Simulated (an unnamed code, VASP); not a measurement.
# Cu (Cu wire along [100], 4 atoms a period): VASP beside the unnamed code, part 3 of 3

Aim: how closely do two programs agree when they are given the same cell, functional and k mesh? Of the first pair: The structure shown is the start of the unnamed-code relaxation below; VASP solves that cell, so the two are compared at the walk's first step.

VASP 6.6.1 and the unnamed code.

So far. Step 4 (Comparison): The forces differ by 8.1 meV/Å r.m.s., which is 12.3 % of the r.m.s. force of 0.066 eV/Å (both taken over all components). Moments aren't recorded for both runs of this pair, so they may hold unlike magnetic states. Step 5 (unnamed code: relaxation, PBE): This is the run of step 2 again, met here at its other cell.

## (6) VASP: single point, PBE, relaxed atoms in a fixed cell, pair 2

Level of this step: PBE, zero-moment start; plane waves and PAW (Cu) (VASP).

The same cell, functional, mesh and smearing now go to VASP, with its own data sets.

The input, INCAR:

```
SYSTEM = Cu
PREC = Accurate
ENCUT = 520
EDIFF = 1E-06
NELM = 200
ISMEAR = -1
SIGMA = 0.1
LREAL = .FALSE.
ALGO = Normal
GGA = PE
NBANDS = 172
ISPIN = 2
MAGMOM = 0 0 0 0 -0 -0 0 0 0 0 -0 -0 -0 -0 -0 0 -0 0 0 0 0 0 0 -0 0 0 0
LASPH = .TRUE.
LMAXMIX = 4
LORBIT = 11
LWAVE = .FALSE.
LCHARG = .FALSE.
ISIF = 2
GGA_COMPAT = .FALSE.
KPAR = 2
```

The input, POSCAR:

```
Cu
1.0
    8.6150000000      0.0000000000      0.0000000000
    0.0000000000      8.6150000000      0.0000000000
    0.0000000000      0.0000000000     17.3188913778
Cu
27
Direct
    0.3778917280      0.3778917280      0.0000000000
    0.6221082720      0.6221082720      0.0000000000
    0.3778917280      0.6221082720      0.0714285710
    0.6221082720      0.3778917280      0.0714285710
    0.3778917280      0.3778917280      0.1428571430
    0.6221082720      0.6221082720      0.1428571430
    0.3778917280      0.6221082720      0.2142857140
    0.6221082720      0.3778917280      0.2142857140
    0.3849471039      0.3838000080      0.2891880312
    0.6158924570      0.6149609148      0.2892840726
    0.3658371158      0.6335091043      0.3553719261
    0.6336325743      0.3661991839      0.3575741937
    0.3940752177      0.3990164670      0.4314495382
    0.6001075860      0.6055579721      0.4315103479
    0.6368264587      0.3629062622      0.5013985384
    0.3924245900      0.3962728901      0.5704391833
    0.6038543587      0.6074319889      0.5704356228
    0.3714233501      0.6286873039      0.6465546804
    0.6288664790      0.3710745753      0.6450384855
    0.3778917280      0.3778917280      0.7142857140
    0.6221082720      0.6221082720      0.7142857140
    0.3778917280      0.6221082720      0.7857142860
    0.6221082720      0.3778917280      0.7857142860
    0.3778917280      0.3778917280      0.8571428570
    0.6221082720      0.6221082720      0.8571428570
    0.3778917280      0.6221082720      0.9285714290
    0.6221082720      0.3778917280      0.9285714290
```

The input, KPOINTS:

```
Automatic mesh
0
Gamma
1 1 2
0 0 0
```

PAW data sets: Cu (PBE family, release 64).

Started as:

```console
mpirun -np 4 vasp_std
```

Log:

```text
[banner, memory and clock lines left out]
running    4 mpi-ranks, on    1 nodes
[...]
[... a notice as in an earlier step ...]

 LDA part: xc-table for (Slater+PW92), standard interpolation
 POSCAR, INCAR and KPOINTS ok, starting setup
[...]
entering main loop
       N       E                     dE             d eps       ncg     rms          rms(c)
DAV:   1     0.252694440962E+04    0.25269E+04   -0.11784E+05  1376   0.184E+03
DAV:   2     0.170248752467E+03   -0.23567E+04   -0.23035E+04  1376   0.411E+02
DAV:   3    -0.711630676620E+02   -0.24141E+03   -0.21955E+03  1428   0.187E+02
DAV:   4    -0.884315915643E+02   -0.17269E+02   -0.16580E+02  1992   0.584E+01
[...]
DAV:  22    -0.744148179085E+02   -0.17806E-04   -0.15295E-05  1568   0.488E-02    0.738E-03
DAV:  23    -0.744148244591E+02   -0.65507E-05   -0.57489E-06  1416   0.281E-02    0.267E-03
DAV:  24    -0.744148251758E+02   -0.71672E-06   -0.14674E-06   848   0.177E-02
   1 F= -.74414825E+02 E0= -.74297596E+02  d E =-.234458E+00  mag=    -0.0000
```

Parts of OUTCAR (step 6):

```text
  Total        2.2248557      2.2191302      0.2218021     -0.2573298      0.0141236      0.0001099
  in kB        2.7732037      2.7660671      0.2764685     -0.3207524      0.0176045      0.0001370
  external PRESSURE =       1.9385798 kB  Pullay stress =       0.0000000 kB

 POSITION                                       TOTAL-FORCE (eV/Angst)
 -----------------------------------------------------------------------------------
      3.25554      3.25554      0.00000        -0.031567     -0.000865      0.008138
      5.35946      5.35946      0.00000         0.000867      0.031543      0.008043
      3.25554      5.35946      1.23706        -0.021285      0.021461      0.002615
      5.35946      3.25554      1.23706         0.004768     -0.004722      0.012819
      3.25554      3.25554      2.47413        -0.023624     -0.009252      0.107292
      5.35946      5.35946      2.47413         0.008800      0.023441      0.109866
      3.25554      5.35946      3.71119        -0.047775      0.044452     -0.109538
      5.35946      3.25554      3.71119         0.090383     -0.089616      0.015633
      3.31632      3.30644      5.00842        -0.017589     -0.016389      0.006589
      5.30591      5.29789      5.01008         0.016103      0.017649      0.006353
      3.15169      5.45768      6.15465        -0.018208      0.018544      0.000110
      5.45874      3.15481      6.19279         0.017954     -0.019196     -0.008498
      3.39496      3.43753      7.47223        -0.009823     -0.007123      0.005975
      5.16993      5.21688      7.47328         0.009015      0.011008      0.006316
[...]
-----------------------------------------------------------------------------------
    total drift:                                0.001745     -0.001892      0.004629

  FREE ENERGIE OF THE ION-ELECTRON SYSTEM (eV)
  ---------------------------------------------------
  free  energy   TOTEN  =       -74.4148251758 eV

  energy  without entropy=      -74.1803668438  energy(sigma->0) =      -74.29759601

 magnetization (x)
# of ion       s       p       d       tot
------------------------------------------
    1        0.000   0.000   0.000   0.000
    2       -0.000   0.000   0.000   0.000
    3        0.000   0.000  -0.000  -0.000
    4        0.000   0.000  -0.000   0.000
    5       -0.000   0.000  -0.000  -0.000
    6        0.000   0.000  -0.000   0.000
    7        0.000   0.000  -0.000  -0.000
    8        0.000   0.000  -0.000   0.000
    9       -0.000  -0.000  -0.000  -0.000
   10       -0.000  -0.000  -0.000  -0.000
   11       -0.000  -0.000   0.000   0.000
   12        0.000  -0.000   0.000   0.000
   13        0.000  -0.000   0.000   0.000
[...]
--------------------------------------------------
tot         -0.000   0.000   0.000   0.000

[... 2 parts as in an earlier step ...]

[... 1 further part left out ...]
[key lines of the parts left out:]
E-fermi :  -1.3048
```

## (7) Side by side

What differs besides the data sets and the points named for the pairs above, as far as they apply: the data sets hold 513 valence electrons in the unnamed code (on its default PAW (the set named soft_2) files) and 297 in VASP. Total energies have different zeros and are not compared.

Forces on 10 of the 27 atoms, those with the largest forces and the largest differences (eV/Å; atoms numbered as in POSCAR):

| atom | unnamed code x, y, z | VASP x, y, z |
| --- | --- | --- |
| Cu5 | -0.014, 0.000, 0.108 | -0.024, -0.009, 0.107 |
| Cu6 | -0.001, 0.013, 0.110 | 0.009, 0.023, 0.110 |
| Cu7 | -0.037, 0.034, -0.109 | -0.048, 0.044, -0.110 |
| Cu8 | 0.080, -0.080, 0.016 | 0.090, -0.090, 0.016 |
| Cu11 | -0.006, 0.007, -0.006 | -0.018, 0.019, 0.000 |
| Cu15 | 0.000, 0.000, -0.002 | 0.013, -0.013, -0.003 |
| Cu18 | -0.002, 0.001, 0.001 | -0.014, 0.013, -0.006 |
| Cu20 | 0.084, 0.059, -0.184 | 0.075, 0.050, -0.186 |
| Cu21 | -0.057, -0.085, -0.183 | -0.048, -0.076, -0.185 |
| Cu22 | 0.002, -0.002, 0.163 | -0.008, 0.008, 0.164 |

The forces differ by 8.6 meV/Å r.m.s., which is 18.1 % of the r.m.s. force of 0.048 eV/Å (both taken over all components).

## (8) Results

| Property | Result |
| --- | --- |
| r.m.s. force difference (single point, PBE, start cell, pair 1) | 8.1 meV/Å |
| r.m.s. force difference (single point, PBE, relaxed atoms in a fixed cell, pair 2) | 8.6 meV/Å |

The r.m.s. force difference is 8.6 meV/Å (single point, PBE, relaxed atoms in a fixed cell, pair 2), within the 12 meV/Å picked in this series as the mark of a large difference. The data sets hold unlike numbers of valence electrons (513 in the unnamed code and 297 in VASP), so part of the differences may come from the potentials. How closely two codes agree says nothing of how well the functional describes the real material.

[Lines on the potential files, build, host, timing and source positions are cut from VASP's logs without a mark.]

[Logs are printed without paths, hosts, clocks, repeated set-up lines and the standing remarks that a program may print on its own settings, such as how far it seeks lower states.]

[Hosts, paths, dates, database ids (printed as entryN), source tags and the programs' standing remarks are cut or masked in the printed files.]

[VASP runs that did not converge can be left out without a line of their own.]
